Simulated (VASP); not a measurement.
Here is the system:

```
CeO2
1.0
    0.00000     2.75910     2.75910
    2.75910     0.00000     2.75910
    2.75910     2.75910     0.00000
Ce O
1 2
Direct
  0.98731   0.01269   0.03081
  0.25000   0.25000   0.25000
  0.75000   0.75000   0.75000
```

These are PBE GGA, VASP's PBE PAW potentials (set 64) (plane waves; VASP) values and carry that method's errors. Run with 520 eV cut-off, 5×5×5 Γ-centred mesh, Gaussian smearing of 0.050 eV, potentials Ce O.

Energy and stress use the plane-wave basis of the starting cell.

Problem. The ions, cell shape and volume are relaxed. What does this cell relax into?

Solution. 
```
CeO2
1.0
    0.00024     2.73165     2.73147
    2.73259     0.00023     2.73147
    2.73283     2.73189     0.00000
Ce O
1 2
Direct
  0.99574   0.00426   0.01036
  0.24584   0.25427   0.26017
  0.74573   0.75416   0.76028
```
Space group Fm-3m (225), at a tolerance of 0.03 Å.

Problem. How do energy and volume change from the first to the last step?

Solution. The energy (σ→0) changes by -21.1 meV/atom and the volume by -2.9 %, in 9 ionic steps.

The compound is CeO2 in the fluorite structure. In the starting cell atoms are displaced from their ideal sites. This run relaxes it. Symmetry was kept, so distortions that lower it aren't found. The run is not spin-polarised, so no magnetic state was tried.
